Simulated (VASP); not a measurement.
# Ta7Mo9 in VASP: a series of runs, part 2 of 2

VASP 6.6.1. Earlier steps stand in the parts before.

### Step 4. Relaxation of cell and atoms, PBE

The input, INCAR:

```
SYSTEM = Ta7Mo9
  PREC = Accurate
  ENCUT = 600
  EDIFF = 1E-6
  ISMEAR = 0
  SIGMA = 0.1
  LREAL = Auto
  LASPH = .True.
  NELM = 100
  ALGO = Normal
  ISIF = 3
  LWAVE = .False.
  LCHARG = .False.
  GGA = PE
  IBRION = 2
  NSW = 90
  EDIFFG = -0.04
  ISYM = 0
```

The input, KPOINTS:

```
Automatic mesh
0
Gamma
  2 2 2
  0.5 0.5 0.5
```

The input, POSCAR:

```
Ta7Mo9
1.0
    6.4357620000      0.0753480000     -0.1865720000
    0.0753480000      6.5467160000      0.2328530000
   -0.1865720000      0.2328530000      6.2967750000
Mo Ta
9 7
Direct
    0.5214434711      0.7243955766      0.7463476105
    0.7763771403      0.4804015726      0.9844572911
    0.5114922473      0.7454866208      0.2299588227
    0.5241238203      0.2285320969      0.2184894953
    0.0188955675      0.7363976857      0.2414842783
    0.2585629490      0.9662719034      0.9788564560
    0.0221088596      0.2280980033      0.2348337772
    0.2737472046      0.4686692806      0.9938959023
    0.2696409263      0.9708840797      0.4918126695
    0.0484991332      0.2369360679      0.7227900692
    0.0217744932      0.7158865831      0.7422307926
    0.5278454970      0.2170958423      0.7299161615
    0.2605147296      0.4820797659      0.4680777081
    0.7620063701      0.4758392118      0.4739568894
    0.7525241600      0.9698133190      0.4870513150
    0.7689152654      0.9674109464      0.0022576669
```

Potentials or basis: VASP PAW PBE potentials, release 64 (Mo_sv, Ta_pv).

On the command line:

```
> cat potpaw_PBE.64/Mo_sv/POTCAR potpaw_PBE.64/Ta_pv/POTCAR > POTCAR
> mpirun -np 1 vasp_std > vasp.out
```

OUTCAR:

```text
SYSTEM = Ta7Mo9
   PREC = Accurate
   ENCUT = 600
   EDIFF = 1E-6
   ISMEAR = 0
   LREAL = Auto
   LASPH = .True.
   NELM = 100
   ISIF = 3
   GGA = PE
   IBRION = 2
   NSW = 90
   EDIFFG = -0.04
   ISYM = 0

 ion  position               nearest neighbor table
   1  0.521  0.724  0.746-   2 2.60   9 2.65  15 2.74   8 2.80  16 2.80   6 2.83  13 2.93  14 2.93
                             3 3.07  11 3.22  11 3.22  12 3.22   3 3.25  12 3.33
   2  0.776  0.480  0.984-   1 2.60   7 2.64  11 2.69   4 2.75   5 2.84  12 2.89   3 2.98  10 2.99
                            14 3.09   8 3.20  16 3.20  14 3.22   8 3.24  16 3.36
   3  0.511  0.745  0.230-   6 2.55  16 2.65  14 2.70  15 2.71  13 2.81   9 2.81   8 2.85   2 2.98
                             1 3.07   4 3.16   5 3.18   1 3.25   5 3.26   4 3.39
   4  0.524  0.229  0.218-   8 2.53  15 2.66   2 2.75  16 2.78  14 2.79   6 2.89   9 2.92  13 2.95
                            12 3.09   3 3.16   7 3.20  12 3.22   7 3.24   3 3.39
   5  0.019  0.736  0.241-  16 2.54  13 2.55   6 2.73   9 2.76  14 2.80   2 2.84  15 2.87   8 2.96
                            11 3.15  11 3.16   3 3.18   7 3.22   3 3.26   7 3.33
   6  0.259  0.966  0.979-   3 2.55  10 2.61   5 2.73  11 2.73   1 2.83  12 2.87   4 2.89   7 2.90
                             9 3.07  16 3.16   9 3.23   8 3.25  16 3.28   8 3.30
   7  0.022  0.228  0.235-   2 2.64   9 2.68   8 2.73  13 2.74  16 2.82  14 2.87   6 2.90  15 2.91
                            10 3.08   4 3.20   5 3.22  10 3.24   4 3.24   5 3.33
   8  0.274  0.469  0.994-   4 2.53  11 2.64   7 2.73  10 2.74   1 2.80   3 2.85  12 2.96   5 2.96
                            13 3.00   2 3.20   2 3.24   6 3.25   6 3.30  13 3.31
   9  0.270  0.971  0.492-   1 2.65   7 2.68   5 2.76  10 2.77  12 2.79  11 2.80   3 2.81   4 2.92
                             6 3.07  15 3.11  13 3.22   6 3.23  15 3.33  13 3.34
  10  0.048  0.237  0.723-   6 2.61  13 2.65  14 2.74   8 2.74   9 2.77   2 2.99  15 3.02   7 3.08
                            12 3.08  16 3.09  11 3.15   7 3.24  12 3.36  11 3.42
  11  0.022  0.716  0.742-   8 2.64   2 2.69   6 2.73  15 2.74   9 2.80  13 2.88  14 2.88  16 2.94
                             5 3.15  10 3.15   5 3.16   1 3.22   1 3.22  10 3.42
  12  0.528  0.217  0.730-  16 2.68  15 2.75  14 2.78   9 2.79  13 2.80   6 2.87   2 2.89   8 2.96
                            10 3.08   4 3.09   4 3.22   1 3.22   1 3.33  10 3.36
  13  0.261  0.482  0.468-   5 2.55  10 2.65   7 2.74  12 2.80   3 2.81  11 2.88   1 2.93   4 2.95
                             8 3.00  14 3.21   9 3.22  14 3.23   8 3.31   9 3.34
  14  0.762  0.476  0.474-   3 2.70  10 2.74  12 2.78   4 2.79   5 2.80   7 2.87  11 2.88   1 2.93
                             2 3.09  13 3.21   2 3.22  13 3.23  15 3.24  15 3.31
  15  0.753  0.970  0.487-   4 2.66   3 2.71   1 2.74  11 2.74  12 2.75   5 2.87   7 2.91  10 3.02
                            16 3.07   9 3.11  16 3.24  14 3.24  14 3.31   9 3.33
  16  0.769  0.967  0.002-   5 2.54   3 2.65  12 2.68   4 2.78   1 2.80   7 2.82  11 2.94  15 3.07
                            10 3.09   6 3.16   2 3.20  15 3.24   6 3.28   2 3.36

IMPORTANT INFORMATION: All symmetrisations will be switched off!
NOSYMM: (Re-)initialisation of all symmetry stuff for point group C_1.

----------------------------------------------------------------------------------------

                                     Primitive cell

  volume of cell :     264.6836

  direct lattice vectors                    reciprocal lattice vectors
     6.435762000  0.075348000 -0.186572000     0.155540365 -0.001956651  0.004680982
     0.075348000  6.546716000  0.232853000    -0.001956651  0.152974127 -0.005714916
    -0.186572000  0.232853000  6.296775000     0.004680982 -0.005714916  0.159161488

  length of vectors
     6.438906658  6.551289051  6.303840499     0.155623087  0.153093345  0.159332831

  position of ions in fractional coordinates (direct lattice)
     0.521443471  0.724395577  0.746347611
     0.776377140  0.480401573  0.984457291
     0.511492247  0.745486621  0.229958823
     0.524123820  0.228532097  0.218489495
     0.018895568  0.736397686  0.241484278
     0.258562949  0.966271903  0.978856456
[... 8 lines left out ...]
     0.752524160  0.969813319  0.487051315
[... 81 lines left out ...]
   PSTRESS=    0.0 pullay stress
   NELECT =     203.0000    total number of electrons
   NUPDOWN=      -1.0000    fix difference up-down
   EMIN   =  10.00;   EMAX   =-10.00  energy-range for DOS
   EFERMI =   0.00;   METHOD = LEGACY
   ISMEAR =     0;   SIGMA  =   0.10  broadening in eV -4-tet -1-fermi 0-gaus
   EFERMI_NEDOS =   21; number of points for ismear=-14 and -15
   IALGO  =     38    algorithm
   IMIX   =      4    mixing-type and parameters
     AMIX     =   0.40;   BMIX     =  1.00
     AMIX_MAG =   1.60;   BMIX_MAG =  1.00
  volume/ion in A,a.u.               =      16.54       111.64
  Fermi-wavevector in a.u.,A,eV,Ry     =   1.498527  2.831805 30.553007  2.245583
  Thomas-Fermi vector in A             =   2.610274
   LORBIT       =      0    0 simple, 1 ext, 2 COOP (PROOUT), +10 PAW based schemes
   GGA     = PE    functional components
   LHFCALC =     F    Hartree Fock is set to
   AEXX    =    0.0000 exact exchange contribution
   IVDW    =     0    specifies the selected vdW correction
   LEPSILON=     F    determine dielectric tensor
   LRPA    =     F    only Hartree local field effects (RPA)
 conjugate gradient relaxation of ions
 non-spin polarized calculation
 Gauss-broadening in eV      SIGMA  =   0.10
  energy-cutoff  :      600.00
  volume of cell :      264.68
 maximum number of plane-waves:      8859
 NGX is ok and might be reduce to    54
   NGX = 25   NGY = 27   NGZ = 25

--------------------------------------- Ionic step        1  -------------------------------------------

 number of electron     203.0000002 magnetization

 Free energy of the ion-electron system (eV)
  ---------------------------------------------------
  ext. energy  EPLUGINS =         0.00000000
  ---------------------------------------------------
  free energy    TOTEN  =      -179.92658053 eV

  energy without entropy =     -179.84998289  energy(sigma->0) =     -179.88828171

------------------------ aborting loop because EDIFF is reached ----------------------------------------

  FORCE on cell =-STRESS in cart. coord.  units (eV):
  Direction    XX          YY          ZZ          XY          YZ          ZX
  --------------------------------------------------------------------------------------
  -------------------------------------------------------------------------------------
  Total       12.1909887      6.8179743     18.1072087     -5.2716324     -9.0247868      5.1918281
  in kB       73.7942542     41.2704283    109.6062014    -31.9101419    -54.6286627     31.4270725
  external PRESSURE =      74.8902946 kB  Pullay stress =       0.0000000 kB
[... 131 lines left out ...]
  FREE ENERGIE OF THE ION-ELECTRON SYSTEM (eV)
  ---------------------------------------------------
  free  energy   TOTEN  =      -180.7448860755 eV

  energy  without entropy=     -180.6409541738  energy(sigma->0) =     -180.69292012

[... ionic steps 4 to 15 ...]

--------------------------------------- Ionic step       16  -------------------------------------------

 number of electron     202.9999996 magnetization

------------------------ aborting loop because EDIFF is reached ----------------------------------------
[... 95 lines left out ...]
--------------------------------------- Ionic step       18  -------------------------------------------

 number of electron     202.9999997 magnetization

 Free energy of the ion-electron system (eV)
  ---------------------------------------------------
  ext. energy  EPLUGINS =         0.00000000
  ---------------------------------------------------
  free energy    TOTEN  =      -181.34399166 eV

  energy without entropy =     -181.20597055  energy(sigma->0) =     -181.27498111

 E-fermi :   8.6872     XC(G=0): -12.9311

 val. band max:        8.6793452414   @ k =  -0.2500  -0.2500   0.2500
 cond. band min:       8.6942182172   @ k =   0.2500  -0.2500   0.2500
 fundamental gap:      0.0148729758
 Fermi energy:         8.6871924442

 k-point     1 :       0.2500    0.2500    0.2500
  band No.  band energies     occupation
      1     -51.7796      2.00000
      2     -51.7458      2.00000
      3     -51.7042      2.00000
      4     -51.6893      2.00000
      5     -51.6592      2.00000
      6     -51.6324      2.00000
[... 453 lines left out ...]
    112      10.5878      0.00000
    113      10.6748      0.00000
 [bands above 113 left out]

------------------------ aborting loop because EDIFF is reached ----------------------------------------

  FORCE on cell =-STRESS in cart. coord.  units (eV):
  Direction    XX          YY          ZZ          XY          YZ          ZX
  --------------------------------------------------------------------------------------
  -------------------------------------------------------------------------------------
  Total        0.0816501      0.2487269      0.2759805      0.0252608     -0.0651615      0.1157358
  in kB        0.4816442      1.4672099      1.6279757      0.1490103     -0.3843800      0.6827115
  external PRESSURE =       1.1922766 kB  Pullay stress =       0.0000000 kB
[... 31 lines left out ...]
  FREE ENERGIE OF THE ION-ELECTRON SYSTEM (eV)
  ---------------------------------------------------
  free  energy   TOTEN  =      -181.3439916644 eV

  energy  without entropy=     -181.2059705523  energy(sigma->0) =     -181.27498111

 reached required accuracy - stopping structural energy minimisation
```

It took 35 min on 1 thread of Intel Xeon 6975P-C (Granite Rapids), shared host; peak memory 0.47 GiB.

What came out:

- Free energy: -181.3440 eV
- Relaxed volume: 16.98 Å³/atom
- Relaxed cell: a = 6.469 Å, b = 6.445 Å, c = 6.516 Å, α = 89.63°, β = 90.48°, γ = 90.82°
- Space group after relaxing (to 0.1 Å): P1 (No. 1)
- Energy gained by relaxing: 88.6 meV/atom
- Ionic steps: 18
- Pressure after relaxing: 0.1 GPa
- Largest force after relaxing: 0.034 eV/Å
- Band gap on the k mesh: zero (an odd number of electrons rules out a gap without spin polarisation)

Forces on the atoms (eV/Å):
```
Mo   0.014  0.012  0.003
Mo  -0.001 -0.002 -0.009
Mo   0.014  0.031  0.005
Mo   0.019  0.006  0.020
Mo   0.004 -0.001 -0.003
Mo  -0.018 -0.015  0.021
Mo   0.018  0.001 -0.015
Mo  -0.018  0.005  0.003
Mo  -0.012 -0.009 -0.008
Ta   0.020  0.003 -0.008
Ta  -0.010  0.006  0.003
Ta  -0.001 -0.008  0.001
Ta  -0.006 -0.028 -0.009
Ta  -0.001 -0.006 -0.002
Ta  -0.023  0.003  0.000
Ta   0.003  0.003 -0.003
```

Stress tensor (GPa, compression positive):
```
 0.05  0.01  0.07
 0.01  0.15 -0.04
 0.07 -0.04  0.16
```

The path:
```csv
step,energy change (eV),largest force (eV/Å),pressure (GPa),volume (Å³)
1,0.0000,2.6582,7.49,264.68
2,-0.0164,0.6621,-15.57,295.01
3,-0.8183,1.1155,-5.54,279.07
4,-1.2605,0.8071,2.96,268.09
5,-1.2868,0.6097,1.18,270.17
6,-1.3605,0.3944,-0.71,272.55
7,-1.3686,0.3182,-1.54,273.63
8,-1.3878,0.2371,1.51,269.99
9,-1.3950,0.2100,0.44,271.23
10,-1.4074,0.1322,-0.07,271.83
11,-1.4090,0.1197,-0.29,272.12
12,-1.4133,0.1019,0.37,271.27
13,-1.4133,0.0996,0.45,271.16
14,-1.4160,0.0803,-0.01,271.71
15,-1.4160,0.0777,-0.07,271.80
16,-1.4169,0.0492,-0.01,271.73
17,-1.4173,0.0450,0.15,271.56
18,-1.4174,0.0344,0.12,271.61
```

Final structure:
```
Mo Ta
1.0
     6.46886   -0.04521   -0.02757
    -0.04709    6.44453    0.02101
    -0.02713    0.02106    6.51563
Mo Ta
9 7
Direct
  0.51948 0.72671 0.73570
  0.76915 0.47592 0.98857
  0.51520 0.72449 0.22978
  0.51773 0.22698 0.22844
  0.02469 0.72592 0.23125
  0.27132 0.97302 0.98937
  0.02120 0.22717 0.22991
  0.27129 0.47641 0.98816
  0.27139 0.97528 0.48138
  0.02939 0.22641 0.74082
  0.02546 0.72536 0.74053
  0.50780 0.22511 0.73875
  0.27358 0.47998 0.47079
  0.76692 0.48137 0.47517
  0.76684 0.97293 0.47676
  0.76702 0.97114 0.00104
```

Caveat: the k points lie up to 0.49 Å⁻¹ apart in the final cell, too coarse for converged energies and pressures of a metal; spin-orbit coupling is left out, which moves the levels of the heavy elements.

### Step 5. Single point, PBE

The input, INCAR:

```
SYSTEM = Ta7Mo9
ALGO = Normal ; EDIFF = 1E-6
ENCUT = 400 ; GGA = PE
GGA_COMPAT = .False. ; ISIF = 2
ISMEAR = -1 ; ISYM = -1
LASPH = .True. ; LCHARG = .False.
LREAL = Auto ; LWAVE = .False.
NBANDS = 116 ; NELM = 120
PREC = Accurate ; SIGMA = 0.3835
```

The input, KPOINTS:

```
explicit points
1
Reciprocal
  0.25000000   0.25000000   0.25000000 1
```

The input, POSCAR:

```
Ta7Mo9
1.0
    6.4357620000      0.0753480000     -0.1865720000
    0.0753480000      6.5467160000      0.2328530000
   -0.1865720000      0.2328530000      6.2967750000
Mo Ta
9 7
Direct
    0.4729091072      0.7182269729      0.7128584542
    0.7536273907      0.5257106325      0.9896006244
    0.5076563810      0.7227543864      0.1803257920
    0.5061339257      0.2687750337      0.1959305114
    1.0269495699      0.6960615229      0.2853100232
    0.1478930437      0.9148941090      1.0025881285
    0.9455813368      0.3180166946      0.2150341817
    0.2197354097      0.5445780142      0.9939308377
    0.2526916557      1.0109943717      0.3758000111
    0.9746262489      0.2762213747      0.7849800879
    1.0163364240      0.8348446299      0.6329417587
    0.4236802036      0.2351111064      0.7761888485
    0.2537400912      0.4510165445      0.4691327292
    0.6729724010      0.4721357829      0.5017242276
    0.7097301708      0.9980847636      0.4155615765
    0.7509592869     -0.0316972960      0.9854367969
```

On the command line:

```
> cat potpaw_PBE.64/Mo_sv/POTCAR potpaw_PBE.64/Ta_pv/POTCAR > POTCAR
> mpirun -np 1 vasp_std > vasp.out
```

Wall time 4.7 min (1 thread of AMD EPYC 7R13, shared host); peak memory 0.25 GiB.

Results (log left out):

- Free energy: -172.4341 eV
- Pressure: 27.2 GPa
- Largest force: 6.354 eV/Å
- Band gap on the k mesh: zero (an odd number of electrons rules out a gap without spin polarisation)

Forces on the atoms (eV/Å):
```
Mo  -0.509  2.313 -0.773
Mo  -2.156  1.832 -4.067
Mo  -1.245  1.065  2.785
Mo  -1.792 -0.865 -1.392
Mo  -4.820  1.359 -0.957
Mo   3.034  4.096 -1.339
Mo   2.179 -5.476  2.375
Mo   1.027 -2.602 -3.091
Mo   0.492  1.624  1.326
Ta   0.444 -1.272 -2.007
Ta   0.373 -2.463  4.379
Ta   1.468 -2.704  0.040
Ta   0.116  0.131  1.432
Ta   3.424  1.091  0.807
Ta  -0.587  0.754  2.307
Ta  -1.447  1.117 -1.826
```

Stress tensor (GPa, compression positive):
```
25.17 -5.02  5.73
-5.02 25.44 -3.39
 5.73 -3.39 31.08
```

Levels at points of the mesh, in eV from the Fermi level:
```tsv
k point	band 97	band 98	band 99	band 100	band 101	band 102	band 103	band 104	band 105	band 106
(0.25, 0.25, 0.25)	-0.71	-0.51	-0.37	-0.22	-0.12	0.01	0.08	0.21	0.39	0.46
```

Caveat: the atoms stand as in a frame of molecular dynamics; so wide a smearing shifts energies and pressures; spin-orbit coupling is left out, which moves the levels of the heavy elements.

### Step 6. Single point, PBE

The input, INCAR:

```
SYSTEM = Ta7Mo9
ALGO = Normal ; EDIFF = 1E-6
ENCUT = 400 ; GGA = PE
GGA_COMPAT = .False. ; ISIF = 2
ISMEAR = -1 ; ISYM = -1
LASPH = .True. ; LCHARG = .True.
LELF = .True. ; LREAL = Auto
LVHAR = .True. ; LWAVE = .False.
NBANDS = 116 ; NELM = 120
PREC = Accurate ; SIGMA = 0.3835
```

KPOINTS is that of step 5.

The input, POSCAR:

```
Ta7Mo9
1.0
    6.4357620000      0.0753480000     -0.1865720000
    0.0753480000      6.5467160000      0.2328530000
   -0.1865720000      0.2328530000      6.2967750000
Mo Ta
9 7
Direct
    0.4364941911      0.8327015568      0.6642964912
    0.6774419978      0.5628149859      0.9132209028
    0.4007864116      0.8240898897      0.2272767757
    0.5454312511      0.2957889094      0.1710429330
    0.9245249226      0.6648313350      0.1944400893
    0.2462221584      1.0716945351      1.0025419160
    0.9089691636      0.3324448940      0.1378195035
    0.2544988922      0.5571705475      0.9828805275
    0.1610172928      1.1405221061      0.4273311853
    0.9838121198      0.3113607072      0.7195509638
    1.0367019888      0.7895713412      0.6715792621
    0.5643527542      0.2003686824      0.6973682517
    0.3382133898      0.4963771465      0.4628288673
    0.7025621973      0.5747889546      0.5146822146
    0.7827329117      0.9840358919      0.4460201191
    0.7174116217     -0.0322518116      0.9751642471
```

Potentials or basis: VASP PAW PBE potentials, release 64 (Mo_sv, Ta_pv).

On the command line:

```
> cat potpaw_PBE.64/Mo_sv/POTCAR potpaw_PBE.64/Ta_pv/POTCAR > POTCAR
> mpirun -np 1 vasp_std > vasp.out
```

It took 3.2 min on 1 thread of AMD EPYC 7R13, shared host; peak memory 0.25 GiB.

Results (log left out):

```yaml
Free_energy: -171.9647 eV
Pressure: 26.9 GPa
Largest_force: 5.767 eV/Å
Band_gap_on_the_k_mesh: zero (an odd number of electrons rules out a gap without spin polarisation)
```

Forces on the atoms (eV/Å):
```
Mo  -0.722  0.941  1.239
Mo  -2.000  0.988 -1.743
Mo   1.455 -0.544  0.269
Mo  -3.259 -1.602  1.893
Mo   3.087  4.761  1.031
Mo  -2.536  0.732 -2.107
Mo   3.535 -3.971  1.184
Mo  -0.076 -0.626 -1.117
Mo   1.896 -2.202 -0.902
Ta   1.408 -0.505  0.092
Ta   1.435 -2.269  2.500
Ta  -3.123  3.149 -0.191
Ta  -5.472 -0.432  0.849
Ta   2.719 -0.852 -1.640
Ta  -1.235  3.049 -2.476
Ta   2.887 -0.618  1.122
```

Stress tensor (GPa, compression positive):
```
28.90 -2.45  4.84
-2.45 30.86 -6.55
 4.84 -6.55 20.83
```

Levels at points of the mesh, in eV from the Fermi level:
```tsv
k point	band 98	band 99	band 100	band 101	band 102	band 103	band 104	band 105	band 106	band 107
(0.25, 0.25, 0.25)	-0.47	-0.40	-0.31	-0.20	-0.12	0.18	0.29	0.37	0.56	0.63
```

Caveat: the atoms stand as in a frame of molecular dynamics; so wide a smearing shifts energies and pressures; spin-orbit coupling is left out, which moves the levels of the heavy elements.

### Step 7. The runs side by side

| task | cell | k mesh | cutoff (eV) | smearing | gap on the mesh (eV) | pressure (GPa) | largest force (eV/Å) |
| --- | --- | --- | --- | --- | --- | --- | --- |
| molecular dynamics | a = 6.439, b = 6.551, c = 6.304 Å, angles 85.9, 93.3, 88.7°, 16 atoms, atomic positions A | 1 × 1 × 1, shifted | 520 | fermi-dirac 0.1534 eV | - | - | - |
| single point | a = 6.459, b = 6.447, c = 6.521 Å, angles 90.2, 90.4, 90.7°, 16 atoms, atomic positions B | 2 × 2 × 2, shifted | 520 | gaussian 0.1 eV | none | 0.3 | 0.02 |
| relaxation of cell and atoms | relaxed from a = 6.439, b = 6.551, c = 6.304 Å, angles 85.9, 93.3, 88.7°, 16 atoms, atomic positions C | 2 × 2 × 2, shifted | 600 | gaussian 0.1 eV | none | 0.1 | 0.03 |
| single point | a = 6.439, b = 6.551, c = 6.304 Å, angles 85.9, 93.3, 88.7°, 16 atoms, atomic positions D | 1 × 1 × 1, shifted | 400 | fermi-dirac 0.3835 eV | none | 27.2 | 6.35 |
| single point | a = 6.439, b = 6.551, c = 6.304 Å, angles 85.9, 93.3, 88.7°, 16 atoms, atomic positions E | 1 × 1 × 1, shifted | 400 | fermi-dirac 0.3835 eV | none | 26.9 | 5.77 |

Alike in all rows: level PBE; potentials or basis VASP PAW PBE potentials, release 64 (Mo_sv, Ta_pv); no spin polarisation.

Caveats: some runs use coarse meshes; spin-orbit coupling is left out, which moves the levels of the heavy elements; the atoms stand as in a frame of molecular dynamics (at least some runs); so wide a smearing shifts energies and pressures (at least some runs).

Total energies depend on the potentials used, so only differences within one code and one set of settings carry meaning.

The gap in the log of VASP goes by the Fermi energy; the results here count the filled bands.